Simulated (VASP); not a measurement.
# Adsorption sites of CO on Mo(110), part 6 of 9

Aim: adsorption energies of CO on the high-symmetry sites of Mo(110), at a coverage of 1/4.

VASP 6.6.1, plane waves and PAW; the level of theory is named at each step.

So far. Step 7 (Potential and states with the adsorbate, site ontop): The vacuum level lies 5.48 eV above the Fermi level at the upper face; the two faces differ by 0.97 eV, the step that the slab's dipole of 0.152 e·Å makes. Step 8 (Relaxing the adsorbate, site shortbridge): The run ended after 39 ionic steps, 0.906 eV below its first step, once the forces on the free atoms met EDIFFG = -0.03.

## 9. Potential and states with the adsorbate, site shortbridge

Level of this step: RPBE, no spin polarisation; plane waves and PAW (Mo, C, O) (VASP).

File INCAR:

```
SYSTEM = Mo12CO
PREC = Normal
ENCUT = 440
EDIFF = 1E-06
NELM = 120
ISMEAR = 1
SIGMA = 0.15
LREAL = Auto
ALGO = Fast
GGA = RP
NBANDS = 55
LASPH = .TRUE.
LORBIT = 11
LWAVE = .FALSE.
LCHARG = .FALSE.
KPAR = 2
NCORE = 2
IDIPOL = 3
LDIPOL = .TRUE.
DIPOL = 0.5 0.5 0.529
LVHAR = .TRUE.
LVACPOTAV = .TRUE.
NEDOS = 1500
```

File POSCAR:

```
Mo12CO
1.0
    6.3286272748      0.0000000000      0.0000000000
    3.1643136374      4.4750152616      0.0000000000
    0.0000000000      0.0000000000     19.4750152616
Mo C O
12 1 1
Selective dynamics
Direct
    0.0000000000      0.0000000000      0.3851088100  F F F
    0.5000000000      0.0000000000      0.3851088100  F F F
    0.0000000000      0.5000000000      0.3851088100  F F F
    0.5000000000      0.5000000000      0.3851088100  F F F
    0.7496512478      0.4985598530      0.4952637905  T T T
    0.2502292674      0.5022662494      0.4949284004  T T T
    0.7497707326      0.9977337506      0.4949284004  T T T
    0.2503487522      0.0014401470      0.4952637905  T T T
    0.9990579185      0.9978531859      0.6087633202  T T T
    0.5034506719      0.9939996148      0.6055323905  T T T
    0.0009420815      0.5021468141      0.6087633202  T T T
    0.4965493281      0.5060003852      0.6055323905  T T T
    0.0000000000      0.2500000000      0.6962508488  T T T
    0.0000000000      0.2500000000      0.7574500036  T T T
```

File KPOINTS:

```
Automatic mesh
0
Gamma
5 5 1
0 0 0
```

PAW data sets: Mo, C and O (PBE family, release 64).

Launch:

```
> mpirun -np 4 vasp_std
```

Output:

```text
[... set-up lines as in an earlier step ...]
 entering main loop
       N       E                     dE             d eps       ncg     rms          rms(c)
DAV:   1     0.430405983600E+03    0.43041E+03   -0.28963E+04  1438   0.104E+03
DAV:   2    -0.796947016735E+02   -0.51010E+03   -0.48007E+03  1871   0.241E+02
DAV:   3    -0.136951571421E+03   -0.57257E+02   -0.54450E+02  1874   0.776E+01
DAV:   4    -0.141048458345E+03   -0.40969E+01   -0.40209E+01  2332   0.188E+01
[...]
RMM:  29    -0.130536789296E+03   -0.83275E-05   -0.10365E-06  1126   0.262E-03    0.797E-04
RMM:  30    -0.130536790874E+03   -0.15787E-05   -0.53987E-07   991   0.186E-03    0.630E-04
RMM:  31    -0.130536791197E+03   -0.32275E-06   -0.17135E-07   801   0.122E-03
 [... a notice as in an earlier step ...]

   1 F= -.13053679E+03 E0= -.13053747E+03  d E =0.203456E-02
```

The job ended after 59 s (4 MPI ranks of Intel Xeon 6975P-C (Granite Rapids), shared host; peak memory 1.1 GiB; 3.9 min of CPU time).

Parts of OUTCAR (step 9):

```text
  Total       -9.6547204     -9.3460862     -0.3565546     -0.1791646      0.0000000      0.0000000
  in kB      -28.0458390    -27.1492927     -1.0357497     -0.5204524      0.0000000      0.0000000
  external PRESSURE =     -18.7436271 kB  Pullay stress =       0.0000000 kB

 POSITION                                       TOTAL-FORCE (eV/Angst)
 -----------------------------------------------------------------------------------
      0.00000      0.00000      7.50000         0.041550     -0.064366     -0.014804
      3.16431      0.00000      7.50000         0.082333      0.087281      0.034432
      1.58216      2.23751      7.50000        -0.041550      0.064366     -0.014804
      4.74647      2.23751      7.50000        -0.082333     -0.087281      0.034432
      6.32186      2.23106      9.64527         0.004476      0.001302      0.003606
      3.17294      2.24765      9.63874        -0.003475      0.001976      0.003217
      7.90216      4.46487      9.63874         0.003475     -0.001976      0.003217
      1.58892      0.00644      9.64527        -0.004476     -0.001302      0.003606
      9.48019      4.46541     11.85567        -0.004489     -0.018378     -0.012977
      6.33148      4.44816     11.79275        -0.019490      0.004741      0.002133
      1.59491      2.24711     11.85567         0.004489      0.018378     -0.012977
      4.74362      2.26436     11.79275         0.019490     -0.004741      0.002133
      0.79108      1.11875     13.55950         0.000000      0.000000     -0.016821
      0.79108      1.11875     14.75135         0.000000      0.000000     -0.014394
 -----------------------------------------------------------------------------------
    total drift:                               -0.000003     -0.000000     -0.033748

  FREE ENERGIE OF THE ION-ELECTRON SYSTEM (eV)
  ---------------------------------------------------
  free  energy   TOTEN  =      -130.5367911970 eV

  energy  without entropy=     -130.5388257606  energy(sigma->0) =     -130.53746938

[... 2 parts as in an earlier step ...]

[... 1 further part left out ...]
[key lines of the parts left out:]
E-fermi :  -0.6173
```

Zero at the Fermi level. The planar average of the electrostatic potential by height:

| height (Å) | planar average of the electrostatic potential (eV) |
| --- | --- |
| 0.0 | 5.67 |
| 0.5 | 5.05 |
| 1.0 | 4.50 |
| 1.5 | 4.50 |
| 2.0 | 4.50 |
| 2.5 | 4.50 |
| 3.0 | 4.49 |
| 3.5 | 4.49 |
| 4.0 | 4.48 |
| 4.5 | 4.44 |
| 5.0 | 4.32 |
| 5.5 | 3.95 |
| 6.0 | 2.74 |
| 6.5 | -1.06 |
| 7.0 | -7.28 |
| 7.5 | -10.6 |
| 8.0 | -7.45 |
| 8.5 | -3.03 |
| 9.0 | -6.10 |
| 9.5 | -10.8 |
| 10.0 | -9.28 |
| 10.5 | -3.68 |
| 11.0 | -3.83 |
| 11.5 | -9.18 |
| 12.0 | -10.2 |
| 12.5 | -5.20 |
| 13.0 | -0.0120 |
| 13.5 | 0.923 |
| 14.0 | 2.52 |
| 14.5 | 2.62 |
| 15.0 | 3.26 |
| 15.5 | 5.30 |
| 16.0 | 5.62 |
| 16.5 | 5.67 |
| 17.0 | 5.67 |
| 17.5 | 5.67 |
| 18.0 | 5.67 |
| 18.5 | 5.67 |
| 19.0 | 5.67 |

The map of layer states is cut here 0.5 eV above the Fermi level, so it leaves out the states above that.

At the end the adsorbate's closest contact with the slab is C-Mo at 2.20 Å, 1.39 Å to the side of the slab's atom, and its lowest atom lies 1.70 Å above the highest atom of the slab.

The vacuum level lies 5.67 eV above the Fermi level at the upper face; the two faces differ by 1.18 eV, the step that the slab's dipole of 0.184 e·Å makes.

VASP counts the dipole in electrons times Å, so a positive number points the physical dipole along −c.

The program warns that it found no field-free vacuum at its default tolerance, so these levels carry more doubt.

On this mesh the fine structure of the density of states is sampling noise, and high empty states may be cut by the number of bands.

## 10. Relaxing the adsorbate, site longbridge

File INCAR:

```
SYSTEM = Mo12CO
PREC = Normal
ENCUT = 440
EDIFF = 1E-05
NELM = 120
ISMEAR = 1
SIGMA = 0.15
LREAL = Auto
ALGO = Fast
GGA = RP
NBANDS = 55
LASPH = .TRUE.
LORBIT = 11
LWAVE = .FALSE.
LCHARG = .FALSE.
KPAR = 2
NCORE = 2
IBRION = 2
NSW = 50
ISIF = 2
EDIFFG = -0.03
POTIM = 0.4
MAXMIX = 40
IDIPOL = 3
LDIPOL = .TRUE.
DIPOL = 0.5 0.5 0.524
```

File POSCAR:

```
Mo12CO
1.0
    6.3286272748      0.0000000000      0.0000000000
    3.1643136374      4.4750152616      0.0000000000
    0.0000000000      0.0000000000     19.4750152616
Mo C O
12 1 1
Selective dynamics
Direct
    0.0000000000      0.0000000000      0.3851088100  F F F
    0.5000000000      0.0000000000      0.3851088100  F F F
    0.0000000000      0.5000000000      0.3851088100  F F F
    0.5000000000      0.5000000000      0.3851088100  F F F
    0.7500000000      0.5000000000      0.4955925700  T T T
    0.2500000000      0.5000000000      0.4955925700  T T T
    0.7500000000      0.0000000000      0.4955925700  T T T
    0.2500000000      0.0000000000      0.4955925700  T T T
    0.0000000000      0.0000000000      0.6059095700  T T T
    0.5000000000      0.0000000000      0.6059095700  T T T
    0.0000000000      0.5000000000      0.6059095700  T T T
    0.5000000000      0.5000000000      0.6059095700  T T T
    0.2500000000      0.0000000000      0.6623922000  T T T
    0.2500000000      0.0000000000      0.7214422200  T T T
```

KPOINTS is that of step 9.

Launch:

```
> mpirun -np 4 vasp_std
```

Output:

```text
[... set-up lines as in an earlier step ...]
 entering main loop
       N       E                     dE             d eps       ncg     rms          rms(c)
DAV:   1     0.443683540445E+03    0.44368E+03   -0.29153E+04   998   0.105E+03
DAV:   2    -0.746439419392E+02   -0.51833E+03   -0.48658E+03  1272   0.244E+02
DAV:   3    -0.137084063241E+03   -0.62440E+02   -0.59659E+02  1349   0.795E+01
DAV:   4    -0.141257817344E+03   -0.41738E+01   -0.40825E+01  1556   0.194E+01
[...]
RMM:  28    -0.129272203812E+03   -0.40244E-04   -0.37199E-06   485   0.467E-03    0.227E-03
RMM:  29    -0.129272216731E+03   -0.12919E-04   -0.18403E-06   390   0.357E-03    0.164E-03
RMM:  30    -0.129272222092E+03   -0.53611E-05   -0.11379E-06   405   0.347E-03
   1 F= -.12927222E+03 E0= -.12927358E+03  d E =-.129272E+03
[... from here on, the cycles between the ionic steps are left out ...]
   2 F= -.12839474E+03 E0= -.12839626E+03  d E =0.877487E+00
   5 F= -.13045196E+03 E0= -.13045321E+03  d E =-.568800E+00
   9 F= -.13064063E+03 E0= -.13064265E+03  d E =-.118301E+00
  13 F= -.13076324E+03 E0= -.13076746E+03  d E =-.558261E-01
  17 F= -.13077972E+03 E0= -.13078501E+03  d E =-.162573E-01
  21 F= -.13079578E+03 E0= -.13080091E+03  d E =-.108939E-01
  25 F= -.13081306E+03 E0= -.13081833E+03  d E =-.172795E-01
  29 F= -.13082788E+03 E0= -.13083348E+03  d E =-.865067E-02
  33 F= -.13083338E+03 E0= -.13083912E+03  d E =-.203176E-02
  37 F= -.13083550E+03 E0= -.13084133E+03  d E =-.872117E-03
  41 F= -.13083624E+03 E0= -.13084208E+03  d E =-.210242E-03
  45 F= -.13083702E+03 E0= -.13084286E+03  d E =-.776490E-03
  49 F= -.13083746E+03 E0= -.13084322E+03  d E =-.496537E-04
  50 F= -.13083759E+03 E0= -.13084331E+03  d E =-.177106E-03
[...]
opt :   0.4078  next Energy=  -130.837689 (dE=-0.278E-03)
```

It took 10 min on 4 MPI ranks; peak memory 1.1 GiB.

OUTCAR, selected parts (step 10):

```text
 dipolmoment           0.000000      0.000000      0.216273 electrons x Angstroem

 k-point     1 :       0.0000    0.0000    0.0000
  band No.  band energies     occupation
    ...
     33      -1.7166      2.00000
     34      -1.5351      2.00000
     35      -1.2816      2.00000
     36      -0.7815      1.84260
     37      -0.6688      0.75157
     38      -0.4706     -0.05793
     39      -0.0398     -0.00000
     40       0.1847     -0.00000
     41       0.2424     -0.00000
     42       0.4403     -0.00000
    ...

  Total      -11.6348027    -10.5211297     -0.3774726      0.0000000      0.0000000      0.0000000
  in kB      -33.7977478    -30.5626573     -1.0965141      0.0000000      0.0000000      0.0000000
  external PRESSURE =     -21.8189731 kB  Pullay stress =       0.0000000 kB

 POSITION                                       TOTAL-FORCE (eV/Angst)
 -----------------------------------------------------------------------------------
      0.00000      0.00000      7.50000        -0.122116      0.000000      0.070989
      3.16431      0.00000      7.50000         0.122116      0.000000      0.070989
      1.58216      2.23751      7.50000        -0.000000      0.099247     -0.035694
      4.74647      2.23751      7.50000         0.000000     -0.099247     -0.035694
      6.32863      2.23751      9.67188         0.000000      0.000000     -0.009285
      3.16431      2.23751      9.67188         0.000000      0.000000     -0.009285
      4.74647      0.00000      9.61480         0.000000      0.000000      0.009433
      1.58216      0.00000      9.63902         0.000000      0.000000     -0.001898
      6.29113      0.00000     11.83911        -0.009112      0.000000     -0.010340
      3.20181      0.00000     11.83911         0.009112      0.000000     -0.010340
      1.58216      2.16279     11.85306         0.000000      0.009701     -0.023324
      4.74647      2.31222     11.85306        -0.000000     -0.009701     -0.023324
      1.58216      0.00000     13.31500        -0.000000      0.000000     -0.081408
      1.58216      0.00000     14.52762        -0.000000      0.000000      0.089181
 -----------------------------------------------------------------------------------
    total drift:                               -0.000082     -0.000116      0.000675

  FREE ENERGIE OF THE ION-ELECTRON SYSTEM (eV)
  ---------------------------------------------------
  free  energy   TOTEN  =      -130.8375880472 eV

  energy  without entropy=     -130.8547642663  energy(sigma->0) =     -130.84331345

 vacuum level on the upper side and lower side of the slab         5.142         3.763

[... 6 parts as in an earlier step ...]

[... 13 further parts left out ...]
[key lines of the parts left out:]
E-fermi :  -0.6911
```

CONTCAR:

```
Mo12CO
   1.00000000000000
     6.3286272747999996    0.0000000000000000    0.0000000000000000
     3.1643136373999998    4.4750152616000003    0.0000000000000000
     0.0000000000000000    0.0000000000000000   19.4750152615999994
  Mo              C               O
    12     1     1
Selective dynamics
Direct
     0.0000000000000000    0.0000000000000000    0.3851088099999984   F   F   F
     0.5000000000000000    0.0000000000000000    0.3851088099999984   F   F   F
     0.0000000000000000    0.5000000000000000    0.3851088099999984   F   F   F
     0.5000000000000000    0.5000000000000000    0.3851088099999984   F   F   F
     0.7500000000000000    0.5000000000000000    0.4966300617121734   T   T   T
     0.2500000000000000    0.5000000000000000    0.4966300617121734   T   T   T
     0.7500000000000000    0.0000000000000000    0.4936992202775117   T   T   T
     0.2500000000000000    0.0000000000000000    0.4949427506358089   T   T   T
     0.9940756632805309    0.0000000000000000    0.6079126077126309   T   T   T
     0.5059243367194691    0.0000000000000000    0.6079126077126309   T   T   T
     0.0083479423797167    0.4833041152405666    0.6086288619878165   T   T   T
     0.4916520576202832    0.5166958847594336    0.6086288619878165   T   T   T
     0.2500000000000000    0.0000000000000000    0.6836964918693443   T   T   T
     0.2500000000000000    0.0000000000000000    0.7459619780024813   T   T   T
```

Step by step (22 of 50):

| step | energy less that of the first step (eV) | largest force (eV/Å) |
| --- | --- | --- |
| 1 | 0.0000 | 9.1174 |
| 3 | -0.6109 | 6.3095 |
| 6 | -1.1363 | 6.5376 |
| 8 | -1.3543 | 0.9288 |
| 10 | -1.4233 | 1.4352 |
| 13 | -1.4910 | 0.6225 |
| 15 | -1.4972 | 0.5711 |
| 17 | -1.5075 | 1.3095 |
| 20 | -1.5232 | 0.6548 |
| 22 | -1.5290 | 0.3445 |
| 24 | -1.5320 | 1.1609 |
| 27 | -1.5470 | 0.4579 |
| 29 | -1.5557 | 0.3141 |
| 31 | -1.5589 | 0.1950 |
| 34 | -1.5624 | 0.1363 |
| 36 | -1.5636 | 0.1243 |
| 38 | -1.5638 | 0.1799 |
| 41 | -1.5640 | 0.0882 |
| 43 | -1.5644 | 0.0618 |
| 45 | -1.5648 | 0.0655 |
| 48 | -1.5652 | 0.1224 |
| 50 | -1.5654 | 0.0892 |

The atoms that moved most (Å):

| atom | dx | dy | dz | length |
| --- | --- | --- | --- | --- |
| O14 | 0.000 | 0.000 | 0.478 | 0.478 |
| C13 | 0.000 | 0.000 | 0.415 | 0.415 |
| Mo12 | 0.000 | 0.075 | 0.053 | 0.092 |
| Mo11 | 0.000 | -0.075 | 0.053 | 0.092 |
| Mo10 | 0.037 | 0.000 | 0.039 | 0.054 |
| Mo9 | -0.037 | 0.000 | 0.039 | 0.054 |
| Mo7 | 0.000 | 0.000 | -0.037 | 0.037 |
| Mo5 | 0.000 | 0.000 | 0.020 | 0.020 |

Final coordinates:

```cif
data_structure
_symmetry_space_group_name_H-M 'P 1'
_symmetry_Int_Tables_number 1
_cell_length_a 6.3286
_cell_length_b 5.4808
_cell_length_c 19.4750
_cell_angle_alpha 90.000
_cell_angle_beta 90.000
_cell_angle_gamma 54.736
_cell_volume 551.55
loop_
_atom_site_label
_atom_site_type_symbol
_atom_site_fract_x
_atom_site_fract_y
_atom_site_fract_z
_atom_site_occupancy
Mo1 Mo 0.00000 0.00000 0.38511 1
Mo2 Mo 0.50000 0.00000 0.38511 1
Mo3 Mo 0.00000 0.50000 0.38511 1
Mo4 Mo 0.50000 0.50000 0.38511 1
Mo5 Mo 0.75000 0.50000 0.49663 1
Mo6 Mo 0.25000 0.50000 0.49663 1
Mo7 Mo 0.75000 0.00000 0.49370 1
Mo8 Mo 0.25000 0.00000 0.49494 1
Mo9 Mo 0.99408 0.00000 0.60791 1
Mo10 Mo 0.50592 0.00000 0.60791 1
Mo11 Mo 0.00835 0.48330 0.60863 1
Mo12 Mo 0.49165 0.51670 0.60863 1
C13 C 0.25000 0.00000 0.68370 1
O14 O 0.25000 0.00000 0.74596 1
```

The run used up its steps with a largest force of 0.09 eV/Å at its last finished step, so it is continued.

(Continued in part 7 of 9.)

[Lines on the potential files, build, host, timing and source positions are cut from VASP's logs without a mark.]

[Logs are printed without paths, hosts, clocks, repeated set-up lines and the standing remarks that a program may print on its own settings, such as how far it seeks lower states.]

[Hosts, paths, dates, database ids (printed as entryN), source tags and the programs' standing remarks are cut or masked in the printed files.]

[Runs that stopped without an error message from VASP are left out.]

[In band tables of VASP the shares of atoms and orbitals are scaled to a sum of 1 inside the atoms' spheres.]
